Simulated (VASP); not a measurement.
# BF3 on Si(100), buckled dimers, part 3 of 11

Aim: how strongly BF3 binds to Si(100), buckled dimers, and how it shifts the vacuum level. The molecule starts over a lower dimer atom site, upright.

VASP 6.6.1, plane waves and PAW; the level of theory is named at each step.

So far. Step 2 (Relaxing the slab): The run ended after 18 ionic steps, 1.103 eV below its first step, once the forces on the free atoms met EDIFFG = -0.03.

## (3) Vacuum level and density of states (continued)

Level of this step: PBE with D3(BJ); plane waves and PAW (Si, H) (VASP).

ELF in the cb plane at fractional x = 0.000, with atoms of Si and H within 0.2 Å of it. It is the smooth field of the valence electrons, not physical close to the nuclei.

Ten even steps from '0' (0.00) to '9' (1.00), each cell a mean:
```
00000000000000000125776214641000013677434652
00000000000000001379999734531000124789876531
00000000000000004699999853210001245799975320
00000000000000001369999631000012453588864100
00000000000000000013443200000014652146642000
00000000000000000013443200000013652146642000
00000000000000001379999631000012453588864100
00000000000000004699999853210001245799975320
00000000000000001379999734531000124789875531
00000000000000000025776214641000013576434652
00000000000000000013553114641000013563114653
00000000000000000247998524531000125787324652
00000000000000003589999844320001246898644431
00000000000000003589999842100013445898643210
00000000000000000146776410000024532577421000
00000000000000000012332100000125530256310000
00000000000000000146787410000024532577421000
00000000000000003589999842100013445898643210
00000000000000003589999844320001246898644431
00000000000000000247898524531000125786324652
00000000000000000013453014641000013563114653
```
Columns run along c (16.0 Å, from fractional 0.00 to 0.60 of the cell), rows up along b (7.7 Å). Atoms in or near the plane, at fractional coordinates: Si at (0.32, 0.00), Si at (0.32, 0.50), Si at (0.46, 0.25), Si at (0.47, 0.75), Si at (0.52, 0.01), Si at (0.52, 0.49), H at (0.28, 0.14), H at (0.28, 0.86), H at (0.28, 0.64), H at (0.28, 0.36).

Electrostatic potential energy in the cb plane at fractional x = 0.000, with atoms of Si and H within 0.2 Å of it. With pseudopotentials it is smooth inside the atoms' cores, unlike the true potential.

Ten even steps from '0' (-75 eV) to '9' (3 eV), each cell a mean:
```
99999999999999999999971005899999999973016899
99999999999999999999886457999999999987668999
99999999999999999999678889999999988788899999
99999999999999999999789999999999863258999999
99999999999999999999999999999999830017999999
99999999999999999999999999999999830017999999
99999999999999999999779999999999863258999999
99999999999999999999678889999999988888889999
99999999999999999999886457999999999987568999
99999999999999999999971005899999999973016899
99999999999999999999960004899999999961004899
99999999999999999999973126899999999973016899
99999999999999999999778778999999998887568999
99999999999999999998679999999999865788889999
99999999999999999999899999999999710168999999
99999999999999999999999999999998500058999999
99999999999999999999889999999999720268999999
99999999999999999998679999999999865688889999
99999999999999999999777778999999998887568999
99999999999999999999973126899999999973016899
99999999999999999999960004899999999961004899
```
Columns run along c (16.0 Å, from fractional 0.00 to 0.60 of the cell; values clipped at the 3rd and 97th percentile), rows up along b (7.7 Å). Atoms in or near the plane, at fractional coordinates: Si at (0.32, 0.00), Si at (0.32, 0.50), Si at (0.46, 0.25), Si at (0.47, 0.75), Si at (0.52, 0.01), Si at (0.52, 0.49), H at (0.28, 0.14), H at (0.28, 0.86), H at (0.28, 0.64), H at (0.28, 0.36).

Valence density in the cb plane at fractional x = 0.000, with atoms of Si and H within 0.2 Å of it. It is the smooth field of the valence electrons, not physical close to the nuclei.

Ten steps, logarithmic in the rise over the least value, from '0' (-0.1 e/Å³) to '9' (1.4 e/Å³), each cell a mean:
```
44444444444444444456787567765444456677667655
44444444444444444456898776655445556778776654
44444444444444444457998766555455567788766544
44444444444444444456887655544555677777765444
44444444444444444455666554444556775477655444
44444444444444444455666554444556775477655444
44444444444444444456887655544555677787765444
44444444444444444457998766555455567788766544
44444444444444444456898776655445556778776654
44444444444444444456787567765444456677667655
44444444444444444455776257765544456676257665
44444444444444444456788767655545556777667665
44444444444444444457998776655555567788777655
44444444444444444457998765555556677887766554
44444444444444444456776555444556766777655554
44444444444444444455666554444566760677655544
44444444444444444456776655444556766777655554
44444444444444444457998765555556677887766554
44444444444444444457998776655555567788777655
44444444444444444456788767655545556777667665
44444444444444444455776157765544456676257765
```
Columns run along c (16.0 Å, from fractional 0.00 to 0.60 of the cell), rows up along b (7.7 Å). Atoms in or near the plane, at fractional coordinates: Si at (0.32, 0.00), Si at (0.32, 0.50), Si at (0.46, 0.25), Si at (0.47, 0.75), Si at (0.52, 0.01), Si at (0.52, 0.49), H at (0.28, 0.14), H at (0.28, 0.86), H at (0.28, 0.64), H at (0.28, 0.36).

The map of layer states is cut here 0.5 eV above the Fermi level, so it leaves out the states above that.

The vacuum level lies 5.14 eV above the highest filled level at the upper face; the two faces differ by 0.08 eV, the step that the slab's dipole of 0.026 e·Å makes.

VASP counts the dipole in electrons times Å, so a positive number points the physical dipole along −c.

The program found no field-free point at its default tolerance, but its printed level agrees with the flat part of the planar average.

## (4) The free molecule

This step: PBE with D3(BJ); plane waves and PAW (B, F) (VASP 6.6.1).

System of this step: BF3. The cell holds 4 atoms: 1 B and 3 F. Cell: a = 14.000 Å, b = 11.500 Å, c = 14.000 Å, α = 90.0°, β = 90.0°, γ = 90.0°. Vacuum lies along a, b and c.

The adsorption energy needs the molecule on its own, relaxed in a large box with the same cutoff and functional.

File INCAR:

```
SYSTEM = BF3
PREC = Normal
ENCUT = 400
EDIFF = 1E-05
NELM = 120
ISMEAR = 0
SIGMA = 0.01
LREAL = Auto
ALGO = Fast
GGA = PE
IVDW = 12
NBANDS = 18
LORBIT = 11
LWAVE = .FALSE.
LCHARG = .FALSE.
NCORE = 8
LASPH = .TRUE.
IBRION = 2
NSW = 40
ISIF = 2
EDIFFG = -0.03
POTIM = 0.4
MAXMIX = 40
ISYM = 0
```

File POSCAR:

```
BF3
1.0
   14.0000000000      0.0000000000      0.0000000000
    0.0000000000     11.5000000000      0.0000000000
    0.0000000000      0.0000000000     14.0000000000
B F
1 3
Direct
    0.5000000000      0.5000000000      0.5236028500
    0.5000000000      0.5000000000      0.4291914200
    0.5817627200      0.5000000000      0.5708085800
    0.4182372800      0.5000000000      0.5708085800
```

File KPOINTS:

```
Automatic mesh
0
Gamma
1 1 1
0 0 0
```

PAW data sets: B and F (PBE family, release 64).

Run with:

```
> mpirun -np 8 vasp_gam
```

The program printed:

```text
[banner, memory and clock lines left out]
running    8 mpi-ranks, on    1 nodes
 distrk:  each k-point on    8 cores,    1 groups
 distr:  one band on    8 cores,    1 groups

 POSCAR found type information on POSCAR B F
 POSCAR found :  2 types and       4 ions
 [... a notice as in an earlier step ...]

|                                                                             |
|               ----> ADVICE to this user running VASP <----                  |
|                                                                             |
|     You have a (more or less) 'small supercell' and for smaller cells       |
|     it is recommended to use the reciprocal-space projection scheme!        |
|     The real-space optimization is not efficient for small cells and it     |
|     is also less accurate ...                                               |
|     Therefore, set LREAL=.FALSE. in the INCAR file.                         |
|                                                                             |

 LDA part: xc-table for (Slater+PW92), standard interpolation
 POSCAR, INCAR and KPOINTS ok, starting setup
 FFT: planning ... GRIDC
 FFT: planning ... GRID_SOFT
 FFT: planning ... GRID
 WAVECAR not read
 entering main loop
       N       E                     dE             d eps       ncg     rms          rms(c)
DAV:   1     0.247421801439E+03    0.24742E+03   -0.60905E+03    52   0.620E+02
DAV:   2     0.753976873970E+02   -0.17202E+03   -0.16980E+03    70   0.155E+02
DAV:   3    -0.122053080693E+02   -0.87603E+02   -0.87447E+02    56   0.930E+01
DAV:   4    -0.244149697998E+02   -0.12210E+02   -0.12208E+02    36   0.399E+01
DAV:   5    -0.245340533964E+02   -0.11908E+00   -0.11908E+00    48   0.519E+00    0.837E+00
RMM:   6    -0.232346727045E+02    0.12994E+01   -0.45358E+00    36   0.145E+01    0.367E+00
RMM:   7    -0.232143201352E+02    0.20353E-01   -0.46622E-01    36   0.400E+00    0.216E+00
RMM:   8    -0.232079522171E+02    0.63679E-02   -0.82596E-02    36   0.217E+00    0.197E-01
RMM:   9    -0.232095034955E+02   -0.15513E-02   -0.16098E-02    37   0.645E-01    0.130E-01
RMM:  10    -0.232122858189E+02   -0.27823E-02   -0.41736E-03    36   0.363E-01    0.615E-02
RMM:  11    -0.232137268331E+02   -0.14410E-02   -0.10640E-03    37   0.170E-01    0.549E-02
RMM:  12    -0.232157020586E+02   -0.19752E-02   -0.71415E-04    36   0.161E-01    0.214E-02
RMM:  13    -0.232164230470E+02   -0.72099E-03   -0.15756E-04    33   0.618E-02    0.115E-02
RMM:  14    -0.232173692084E+02   -0.94616E-03   -0.17035E-04    33   0.630E-02    0.165E-02
RMM:  15    -0.232179797205E+02   -0.61051E-03   -0.96904E-05    33   0.552E-02    0.745E-03
RMM:  16    -0.232180879429E+02   -0.10822E-03   -0.28211E-05    28   0.266E-02    0.497E-03
RMM:  17    -0.232182540538E+02   -0.16611E-03   -0.19323E-05    25   0.264E-02    0.500E-03
RMM:  18    -0.232182909412E+02   -0.36887E-04   -0.54926E-06    24   0.139E-02    0.176E-03
RMM:  19    -0.232183179894E+02   -0.27048E-04   -0.25589E-06    24   0.102E-02    0.155E-03
RMM:  20    -0.232183231344E+02   -0.51449E-05   -0.12259E-07    14   0.387E-03
   1 F= -.23250051E+02 E0= -.23250051E+02  d E =-.232501E+02
 curvature:   0.00 expect dE= 0.000E+00 dE for cont linesearch  0.000E+00
 trial: gam= 0.00000 g(F)=  0.990E-02 g(S)=  0.000E+00 ort = 0.000E+00 (trialstep = 0.100E+01)
 search vector abs. value=  0.990E-02
 bond charge predicted
       N       E                     dE             d eps       ncg     rms          rms(c)
DAV:   1    -0.232150499673E+02    0.32680E-02   -0.29002E+00    40   0.150E+01    0.411E-01
RMM:   2    -0.232227320118E+02   -0.76820E-02   -0.11052E-01    36   0.253E+00    0.485E-01
RMM:   3    -0.232177083801E+02    0.50236E-02   -0.25197E-02    36   0.117E+00    0.113E-01
RMM:   4    -0.232179882928E+02   -0.27991E-03   -0.12518E-03    36   0.279E-01    0.389E-02
RMM:   5    -0.232183513598E+02   -0.36307E-03   -0.36591E-04    36   0.116E-01    0.151E-02
RMM:   6    -0.232184513698E+02   -0.10001E-03   -0.12342E-04    33   0.738E-02    0.135E-02
RMM:   7    -0.232184794697E+02   -0.28100E-04   -0.20832E-05    24   0.310E-02    0.335E-03
RMM:   8    -0.232184893009E+02   -0.98312E-05   -0.59555E-06    24   0.168E-02
   2 F= -.23250157E+02 E0= -.23250157E+02  d E =-.106673E-03
 trial-energy change:   -0.000107  1 .order   -0.000249   -0.009905    0.009406
 step:   0.5018(harm=  0.5129)  dis= 0.00495  next Energy=   -23.252518 (dE=-0.247E-02)
 bond charge predicted
       N       E                     dE             d eps       ncg     rms          rms(c)
DAV:   1    -0.232199722244E+02   -0.14928E-02   -0.72127E-01    36   0.751E+00    0.200E-01
RMM:   2    -0.232206951407E+02   -0.72292E-03   -0.12657E-02    36   0.888E-01    0.296E-02
RMM:   3    -0.232208106778E+02   -0.11554E-03   -0.67512E-04    36   0.231E-01    0.107E-02
RMM:   4    -0.232208273042E+02   -0.16626E-04   -0.15513E-04    36   0.942E-02    0.722E-03
RMM:   5    -0.232208330340E+02   -0.57298E-05   -0.15120E-05    25   0.296E-02
   3 F= -.23252531E+02 E0= -.23252531E+02  d E =-.248035E-02
 curvature:  -0.26 expect dE=-0.878E-06 dE for cont linesearch -0.808E-09
 trial: gam=-0.00022 g(F)=  0.343E-05 g(S)=  0.000E+00 ort = 0.559E-05 (trialstep = 0.900E+00)
 search vector abs. value=  0.343E-05
 reached required accuracy - stopping structural energy minimisation
```

The job ended after 15 s (8 MPI ranks of AMD EPYC 7R43, shared host; peak memory 1.4 GiB; 1.9 min of CPU time).

Parts of OUTCAR (step 4):

```text
 Found      1 irreducible k-points:

   k-points           NKPTS =      1   k-points in BZ     NKDIM =      1   number of bands    NBANDS=     18

   dimension x,y,z NGX =    70 NGY =   56 NGZ =   70
   dimension x,y,z NGXF=   140 NGYF=  112 NGZF=  140

   ENCUT  =  400.0 eV  29.40 Ry    5.42 a.u.  22.83 18.75 22.83*2*pi/ulx,y,z

   NELECT =      24.0000    total number of electrons

 Edisp (eV)   -0.03167

 E-fermi :  -9.9122

 k-point     1 :       0.0000    0.0000    0.0000
  band No.  band energies     occupation
    ...
      8     -11.0684      2.00000
      9     -11.0680      2.00000
     10     -10.9160      2.00000
     11     -10.9146      2.00000
     12      -9.9955      2.00000
     13      -0.8323      0.00000
     14      -0.5730      0.00000
     15       0.2666      0.00000
     16       0.5581      0.00000
     17       0.5590      0.00000
    ...

 Edisp (eV)   -0.03170

  Total      -3.26482    -3.36644    -3.26744    -0.00000    -0.00000     0.00006
  in kB      -2.32068    -2.39292    -2.32255    -0.00000    -0.00000     0.00005
  external pressure =       -2.35 kB  Pullay stress =        0.00 kB

  energy-cutoff  :      400.00
  volume of cell :     2254.00
      direct lattice vectors                 reciprocal lattice vectors
    14.000000000  0.000000000  0.000000000     0.071428571  0.000000000  0.000000000
     0.000000000 11.500000000  0.000000000     0.000000000  0.086956522  0.000000000
     0.000000000  0.000000000 14.000000000     0.000000000  0.000000000  0.071428571

 POSITION                                       TOTAL-FORCE (eV/Angst)
 -----------------------------------------------------------------------------------
      7.00000      5.75000      7.33054        -0.000118     -0.000001     -0.000309
      7.00000      5.75000      6.00303        -0.000003      0.000008      0.005419
      8.14963      5.75000      7.99410         0.004870     -0.000005     -0.002548
      5.85037      5.75000      7.99409        -0.004749     -0.000003     -0.002561
 -----------------------------------------------------------------------------------
    total drift:                                0.000223      0.000009      0.009799

  FREE ENERGIE OF THE ION-ELECTRON SYSTEM (eV)
  ---------------------------------------------------
  free  energy   TOTEN  =       -23.2525308933 eV

  energy  without entropy=      -23.2525308933  energy(sigma->0) =      -23.25253089

 total charge
# of ion       s       p       d       tot
------------------------------------------
    1        0.717   1.420   0.000   2.137
    2        1.781   4.433   0.000   6.214
    3        1.781   4.433   0.000   6.214
    4        1.781   4.433   0.000   6.214
--------------------------------------------------
tot          6.061  14.719   0.000  20.780

[... 1 part as in an earlier step ...]

[... 3 further parts left out ...]
```

CONTCAR:

```
BF3
   1.00000000000000
    14.0000000000000000    0.0000000000000000    0.0000000000000000
     0.0000000000000000   11.5000000000000000    0.0000000000000000
     0.0000000000000000    0.0000000000000000   14.0000000000000000
  B               F
     1     3
Direct
     0.4999999631868822    0.4999999995179255    0.5236098298016703
     0.4999999493855440    0.4999999969053721    0.4287881222344883
     0.5821162562488102    0.5000000041318695    0.5710068126394678
     0.4178838311787635    0.4999999994448329    0.5710066653243746
```

The steps of the relaxation:

```csv
step,energy less that of the first step (eV),largest force (eV/Å)
1,0.0000,0.2930
2,-0.0001,0.2887
3,-0.0025,0.0055
```

Final coordinates:

```xyz
4
Lattice="14.0000 0.0000 0.0000 0.0000 11.5000 0.0000 0.0000 0.0000 14.0000" Properties=species:S:1:pos:R:3
B     7.0000    5.7500    7.3305
F     7.0000    5.7500    6.0030
F     8.1496    5.7500    7.9941
F     5.8504    5.7500    7.9941
```

This step gave:

- electronic cycles: 33
- electrons: 24
- free energy (TOTEN): -23.25 eV
- gap between the highest filled and lowest empty level: 9.163 eV

The run ended after 3 ionic steps, 0.002 eV below its first step, once the forces on the free atoms met EDIFFG = -0.03.

Energy at zero smearing: -23.25253 eV.

[end of part 3 of 11]

[Lines on the potential files, build, host, timing and source positions are cut from VASP's logs without a mark.]

[Logs are printed without paths, hosts, clocks, repeated set-up lines and the standing remarks that a program may print on its own settings, such as how far it seeks lower states.]

[Hosts, paths, dates, database ids (printed as entryN), source tags and the programs' standing remarks are cut or masked in the printed files.]

[Runs that stopped without an error message from VASP are left out.]

[In band tables of VASP the shares of atoms and orbitals are scaled to a sum of 1 inside the atoms' spheres.]
